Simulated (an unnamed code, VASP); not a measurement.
# Cross-check of Ga4SbAs3 (random alloy of the zinc-blende GaAs-GaSb line, x = 0.25) between VASP and the unnamed code, part 2 of 2

Wanted: the spread between two codes on one cell, functional and k mesh. Of the first pair: The structure shown is the start of the unnamed-code relaxation below; VASP solves that cell, so the two are compared at the walk's first step.

VASP 6.6.1 and the unnamed code.

So far: Starting point; the unnamed code: relaxation, PBE.

### Step 3. VASP: single point, PBE, start cell, pair 1

Level of this step: PBE; plane waves and PAW (Ga_d, As, Sb) (VASP).

The same cell, functional, mesh and smearing now go to VASP, with its own data sets.

Lines of VASP's logs that name or quote its potential files are left out.

The input, INCAR:

```
SYSTEM = Ga4SbAs3
PREC = Accurate
ENCUT = 400
EDIFF = 1E-06
NELM = 120
ISMEAR = -1
SIGMA = 0.025
LREAL = Auto
ALGO = Normal
GGA = PE
NBANDS = 336
LORBIT = 11
LWAVE = .FALSE.
LCHARG = .FALSE.
ISIF = 2
LASPH = .TRUE.
GGA_COMPAT = .FALSE.
EFERMI = MIDGAP
NCORE = 2
```

The input, POSCAR:

```
Ga4SbAs3
1.0
   11.7300000000      0.0000000000      0.0000000000
    0.0000000000     11.7300000000      0.0000000000
    0.0000000000      0.0000000000     11.7300000000
Ga As Sb
32 24 8
Direct
    0.0027706735      0.9989599318      0.9990963342
    0.0029667519      0.2487041773      0.2505370844
    0.2494458653      0.9993520887      0.2519266837
    0.2500682012      0.2509889173      0.9981159420
    0.0015430520      0.9988320546      0.4997868713
    0.9988235294      0.2493179881      0.7488320546
    0.2480903666      0.0004006820      0.7528303495
    0.2487297528      0.2528900256      0.5000937766
    0.0001960784      0.5010485934      0.0005115090
    0.9996419437      0.7509974425      0.2514322251
    0.2487127025      0.5021398124      0.2508695652
    0.2519266837      0.7525916454      0.0037340153
    0.0002728048      0.5014919011      0.5005370844
    0.0003921569      0.7512958227      0.7496163683
    0.2503410060      0.5001960784      0.7488576300
    0.2520375107      0.7503239557      0.4993606138
    0.4994117647      0.0000682012      0.9989428815
    0.5006905371      0.2510059676      0.2481329923
    0.7495481671      0.0000596760      0.2476641091
    0.7505967604      0.2477578858      0.9999317988
    0.4999573743      0.9986786019      0.5021739130
    0.5027791986      0.2505797101      0.7479624893
    0.7479028133      0.0009377664      0.7513469736
    0.7513725490      0.2500767263      0.4996760443
    0.5009036658      0.5002301790      0.0001278772
    0.4994714408      0.7458482523      0.2517732310
    0.7497698210      0.4998039216      0.2500341006
    0.7504177323      0.7494884910      0.0008439898
    0.5037425405      0.4967689685      0.4989002558
    0.5000682012      0.7496078431      0.7522676897
    0.7478260870      0.5005285592      0.7508610401
    0.7509633419      0.7504092072      0.5004774084
    0.1231713555      0.1264791134      0.1210826939
    0.1245694800      0.3774936061      0.3714919011
    0.3731202046      0.1247058824      0.3735038363
    0.3769479966      0.3765387894      0.1258567775
    0.1235635124      0.3738618926      0.8749786871
    0.3762659847      0.1246717818      0.8734867860
    0.3739130435      0.3753282182      0.6285763001
    0.1243989770      0.6230520034      0.1243989770
    0.3744927536      0.6258312020      0.3748678602
    0.3726172208      0.8725404945      0.1241432225
    0.3756436488      0.6252088662      0.8769309463
    0.6261892583      0.1242369991      0.1270929241
    0.6252941176      0.3762574595      0.3733674339
    0.8755413470      0.1264364876      0.3735294118
    0.8722506394      0.3769138960      0.1257033248
    0.6283461211      0.1218329071      0.6271099744
    0.6264705882      0.3746888321      0.8739727195
    0.8739386189      0.1258908781      0.8730520034
    0.8748337596      0.3764791134      0.6262830350
    0.6260528559      0.6253964194      0.1261636829
    0.6287297528      0.8757459506      0.3748337596
    0.8746973572      0.8766837170      0.1253623188
    0.8772037511      0.6248081841      0.8739471441
    0.8748763853      0.8769820972      0.6256265985
    0.1234015345      0.1245439045      0.6258994032
    0.1265899403      0.8754901961      0.3765132140
    0.1215515772      0.6244842285      0.6264109122
    0.1246632566      0.8753196931      0.8757033248
    0.3739130435      0.8757203751      0.6251321398
    0.8730861040      0.6241176471      0.3732992327
    0.6265387894      0.6293094629      0.6245780051
    0.6245098039      0.8761636829      0.8744501279
```

The input, KPOINTS:

```
Automatic mesh
0
Gamma
1 1 1
0 0 0
```

PAW data sets: Ga_d, As and Sb (PBE family, release 64).

The run is started by

```bash
$ mpirun -np 8 vasp_gam
```

Numbers of over 12 decimals in the logs are rounded to 6 here.

The program printed:

```text
[banner, memory and clock lines left out]
running    8 mpi-ranks, on    1 nodes
[...]
LDA part: xc-table for (Slater+PW92), standard interpolation
 POSCAR, INCAR and KPOINTS ok, starting setup
[...]
entering main loop
       N       E                     dE             d eps       ncg     rms          rms(c)
DAV:   1     0.840997016898E+04    0.84100E+04   -0.20542E+05   728   0.235E+03
DAV:   2     0.201168072342E+04   -0.63983E+04   -0.62091E+04   688   0.657E+02
DAV:   3     0.442677091073E+02   -0.19674E+04   -0.18538E+04   832   0.230E+02
DAV:   4    -0.235998368434E+03   -0.28027E+03   -0.26701E+03   840   0.813E+01
[...]
DAV:  16    -0.247806747261E+03   -0.33342E-05   -0.42623E-05   752   0.366E-02    0.422E-03
DAV:  17    -0.247806749114E+03   -0.18528E-05   -0.18627E-05   744   0.181E-02    0.187E-03
DAV:  18    -0.247806749427E+03   -0.31300E-06   -0.20053E-06   472   0.769E-03
   1 F= -.24780675E+03 E0= -.24775285E+03  d E =-.107802E+00
```

From OUTCAR (step 3):

```text
  Total       14.8063407     15.1968536     15.2525080      1.1148059      1.7302678     -1.2978454
  in kB       14.6982045     15.0858653     15.1411132      1.1066640      1.7176310     -1.2883668
  external PRESSURE =      14.9750610 kB  Pullay stress =       0.0000000 kB

 POSITION                                       TOTAL-FORCE (eV/Angst)
 -----------------------------------------------------------------------------------
      0.03250     11.71780     11.71940        -1.116795      0.921919      0.800448
      0.03480      2.91730      2.93880        -0.293107      0.154912     -0.197447
      2.92600     11.72240      2.95510         0.697703      0.830086     -1.112175
      2.93330      2.94410     11.70790         0.161563     -0.042610      0.078166
      0.01810     11.71630      5.86250        -1.647719      0.161409      0.051764
     11.71620      2.92450      8.78380        -0.717297      0.808218      0.805926
      2.91010      0.00470      8.83070         0.911136      0.714924      0.446707
      2.91760      2.96640      5.86610         0.639360      0.518243     -0.641916
      0.00230      5.87730      0.00600        -0.121185     -0.209276     -0.032780
     11.72580      8.80920      2.94930         0.072516     -0.060028     -1.428984
      2.91740      5.89010      2.94270         0.200971     -0.072331     -0.113664
      2.95510      8.82790      0.04380         0.353758     -0.998574      0.363629
      0.00320      5.88250      5.87130        -0.199300     -1.558354     -0.221810
      0.00460      8.81270      8.79300        -1.550729      0.084955      0.102051
[...]
-----------------------------------------------------------------------------------
    total drift:                                0.036836     -0.060492      0.007922

  FREE ENERGIE OF THE ION-ELECTRON SYSTEM (eV)
  ---------------------------------------------------
  free  energy   TOTEN  =      -247.8067494272 eV

  energy  without entropy=     -247.6989474281  energy(sigma->0) =     -247.75284843

[... 2 further parts left out ...]
```

The run ends at a pressure of 1.50 GPa, with forces up to 1.7 eV/Å.

### Step 4. Differences

Known differences besides the potentials themselves: the data sets hold 896 valence electrons in the unnamed code (on its default PAW (the set named soft_2) files) and 576 in VASP; the cutoff is 420 eV in the unnamed code and 400 eV in VASP (PREC = Accurate, projectors in real space). Total energies have different zeros and are not compared.

Forces on 10 of the 64 atoms, those with the largest forces and the largest differences (eV/Å; atoms numbered as in POSCAR):

```csv
atom,"unnamed code x, y, z","VASP x, y, z"
Ga1,"-1.109, 0.918, 0.798","-1.117, 0.922, 0.800"
Ga3,"0.698, 0.827, -1.108","0.698, 0.830, -1.112"
Ga5,"-1.642, 0.159, 0.052","-1.648, 0.161, 0.052"
Ga13,"-0.197, -1.554, -0.220","-0.199, -1.558, -0.222"
Ga14,"-1.545, 0.082, 0.100","-1.551, 0.085, 0.102"
Ga21,"0.898, 0.813, -0.945","0.900, 0.818, -0.949"
Ga32,"0.272, 1.571, -0.139","0.272, 1.576, -0.140"
As35,"0.268, 0.217, 0.140","0.273, 0.217, 0.150"
Sb60,"0.151, -0.354, 0.059","0.156, -0.361, 0.046"
Sb64,"0.086, -0.227, 0.321","0.092, -0.240, 0.330"
```

The forces differ by 3.8 meV/Å r.m.s., which is 0.8 % of the r.m.s. force of 0.483 eV/Å (both taken over all components).

### Step 5. The unnamed code: relaxation, PBE

This run makes the geometry at which the two programs are then compared. The cell compared in this pair holds 1649.35 Å³, against 1613.96 Å³ for the pair before.

The structure compared here is the end of the unnamed-code relaxation.

This is the run of step 2 again, met here at its other cell.

### Step 6. VASP: single point, PBE, relaxed cell, pair 2

The same cell, functional, mesh and smearing now go to VASP, with its own data sets.

INCAR, as its differences from that of step 3:

```diff
@@ -2,3 +2,3 @@
 PREC = Accurate
-ENCUT = 400
+ENCUT = 500
 EDIFF = 1E-06
```

The input, POSCAR:

```
Ga4SbAs3
1.0
   11.7706750000      0.0377590000     -0.0789660000
    0.0377590000     11.8724920000      0.0274570000
   -0.0789660000      0.0274570000     11.8030930000
Ga As Sb
32 24 8
Direct
    0.9942300000      0.0080300000      0.0075800000
    0.9999000000      0.2491800000      0.2499900000
    0.2571100000      0.0084100000      0.2435200000
    0.2496200000      0.2513600000      0.0027000000
    0.9888100000      0.0005200000      0.4997800000
    0.9957600000      0.2553800000      0.7601100000
    0.2575200000      0.0067400000      0.7596800000
    0.2574800000      0.2551000000      0.4928400000
    0.0007800000      0.4977900000      0.0016700000
    0.0016900000      0.7465600000      0.2362800000
    0.2501500000      0.4973500000      0.2486400000
    0.2563500000      0.7435000000      0.0083300000
    0.9998600000      0.4828600000      0.4995200000
    0.9868700000      0.7500300000      0.7504800000
    0.2558400000      0.4897200000      0.7572900000
    0.2576200000      0.7389500000      0.4924400000
    0.4952200000      0.0067700000      0.0084500000
    0.5017600000      0.2502500000      0.2477400000
    0.7500900000      0.0011700000      0.2493700000
    0.7484800000      0.2496700000      0.0019000000
    0.5093500000      0.0089200000      0.4923200000
    0.5024100000      0.2505600000      0.7502800000
    0.7534700000      0.0095200000      0.7457100000
    0.7497400000      0.2496700000      0.4990500000
    0.5030200000      0.4956200000      0.0031300000
    0.5025300000      0.7503000000      0.2496100000
    0.7431900000      0.4903800000      0.2438700000
    0.7556400000      0.7411900000      0.0076200000
    0.4958400000      0.4909600000      0.4923400000
    0.4949100000      0.7380600000      0.7611900000
    0.7559000000      0.4915300000      0.7580900000
    0.7477900000      0.7635100000      0.4993700000
    0.1244200000      0.1307000000      0.1249600000
    0.1260600000      0.3736100000      0.3701700000
    0.3791700000      0.1308200000      0.3699100000
    0.3751200000      0.3757200000      0.1247100000
    0.1245300000      0.3763300000      0.8792200000
    0.3770400000      0.1333900000      0.8791300000
    0.3770300000      0.3740600000      0.6241000000
    0.1268900000      0.6216700000      0.1220900000
    0.3779300000      0.6214000000      0.3674900000
    0.3766300000      0.8767500000      0.1267400000
    0.3734000000      0.6188600000      0.8817700000
    0.6250600000      0.1284300000      0.1260200000
    0.6234300000      0.3719900000      0.3716000000
    0.8717800000      0.1283000000      0.3724100000
    0.8741600000      0.3737300000      0.1233600000
    0.6261500000      0.1314500000      0.6226200000
    0.6251700000      0.3741900000      0.8766900000
    0.8719100000      0.1306000000      0.8777400000
    0.8726400000      0.3718700000      0.6263900000
    0.6237500000      0.6241200000      0.1249400000
    0.6249000000      0.8809300000      0.3695800000
    0.8724700000      0.8786200000      0.1240200000
    0.8742300000      0.6224000000      0.8780400000
    0.8699900000      0.8814400000      0.6254200000
    0.1236300000      0.1318900000      0.6242200000
    0.1254400000      0.8789500000      0.3694700000
    0.1234600000      0.6209300000      0.6256200000
    0.1227600000      0.8765700000      0.8800600000
    0.3788800000      0.8790800000      0.6219800000
    0.8723300000      0.6246600000      0.3717500000
    0.6244100000      0.6225000000      0.6234000000
    0.6250300000      0.8790700000      0.8780700000
```

KPOINTS is that of step 3.

The run is started by

```bash
$ mpirun -np 8 vasp_gam
```

The program printed:

```text
[... set-up lines as in an earlier step ...]
 entering main loop
       N       E                     dE             d eps       ncg     rms          rms(c)
DAV:   1     0.930828002555E+04    0.93083E+04   -0.23344E+05   720   0.263E+03
DAV:   2     0.236944512804E+04   -0.69388E+04   -0.67296E+04   672   0.758E+02
DAV:   3     0.792000576586E+02   -0.22902E+04   -0.21791E+04   856   0.258E+02
DAV:   4    -0.233335807554E+03   -0.31254E+03   -0.29677E+03   824   0.886E+01
[...]
DAV:  17    -0.250489234132E+03   -0.37171E-05   -0.25965E-05   792   0.265E-02    0.220E-03
DAV:  18    -0.250489235615E+03   -0.14823E-05   -0.53496E-06   600   0.102E-02    0.111E-03
DAV:  19    -0.250489236013E+03   -0.39817E-06   -0.21478E-06   520   0.738E-03
   1 F= -.25048924E+03 E0= -.25048034E+03  d E =-.177902E-01
```

OUTCAR, selected parts (step 6):

```text
  Total        1.1807867      1.3722234      1.2115497      0.0165087      0.0587683     -0.0877588
  in kB        1.1470154      1.3329769      1.1768986      0.0160365      0.0570875     -0.0852488
  external PRESSURE =       1.2189636 kB  Pullay stress =       0.0000000 kB

 POSITION                                       TOTAL-FORCE (eV/Angst)
 -----------------------------------------------------------------------------------
     11.70246      0.13309      0.01118        -0.000568     -0.003420      0.000542
     11.75917      3.00301      2.87854        -0.003907     -0.003341      0.000394
      3.00745      0.11624      2.85422        -0.003485     -0.005715      0.002781
      2.94747      2.99377      0.01906        -0.002044     -0.002910     -0.000475
     11.59952      0.05723      5.82088         0.003037     -0.003978      0.002264
     11.67039      3.09047      8.90003        -0.000735     -0.003518     -0.004886
      2.97145      0.11060      8.94642        -0.005231     -0.006724     -0.003781
      3.00143      3.05193      5.80371        -0.002993     -0.004215      0.001648
      0.02785      5.91008      0.03332        -0.003901     -0.001323     -0.000621
      0.02942      8.87008      2.80920        -0.002217     -0.004173     -0.000069
      2.94358      5.92106      2.92862        -0.003581     -0.002311      0.000583
      3.04483      8.83711      0.09849        -0.000582      0.001505     -0.000656
     11.74781      5.78422      5.83018        -0.005496      0.001803     -0.003235
     11.58518      8.96259      8.80065        -0.001278     -0.003453     -0.000599
[...]
-----------------------------------------------------------------------------------
    total drift:                                0.031074      0.021150     -0.006605

  FREE ENERGIE OF THE ION-ELECTRON SYSTEM (eV)
  ---------------------------------------------------
  free  energy   TOTEN  =      -250.4892360129 eV

  energy  without entropy=     -250.4714458548  energy(sigma->0) =     -250.48034093

[... 1 part as in an earlier step ...]

[... 1 further part left out ...]
```

The run ends at a pressure of 0.12 GPa, with forces up to 0.018 eV/Å.

### Step 7. Differences

What differs besides the data sets and the points named for the pairs above, as far as they apply: the data sets hold 896 valence electrons in the unnamed code (on its default PAW (the set named soft_2) files) and 576 in VASP; the cutoff is 420 eV in the unnamed code and 500 eV in VASP (PREC = Accurate, projectors in real space). Total energies have different zeros and are not compared.

Compared:

```csv
quantity,unnamed code,VASP,difference
pressure (GPa),0.00,0.12,-0.12
gap on the k mesh (eV),0.164,0.164,0.000
```

The largest component of a force difference here is 8 meV/Å. A gap on the mesh is an upper bound, since the band edges may lie between its points.

### Step 8. What came out

- r.m.s. force difference (single point, PBE, start cell, pair 1): 0.79 % of the r.m.s. force
- difference in gap on the k mesh (single point, PBE, relaxed cell, pair 2): 1.1e-4 eV

What this shows: The r.m.s. force difference is 0.79 % of the r.m.s. force (single point, PBE, start cell, pair 1), within the 3 % picked in this series as the mark of a large difference. The data sets hold unlike numbers of valence electrons (896 in the unnamed code and 576 in VASP), so part of the differences may come from the potentials. How closely two codes agree says nothing of how well the functional describes the real material.

[Lines on the potential files, build, host, timing and source positions are cut from VASP's logs without a mark.]

[Logs are printed without paths, hosts, clocks, repeated set-up lines and the standing remarks that a program may print on its own settings, such as how far it seeks lower states.]

[Hosts, paths, dates, database ids (printed as entryN), source tags and the programs' standing remarks are cut or masked in the printed files.]

[VASP runs that did not converge can be left out without a line of their own.]
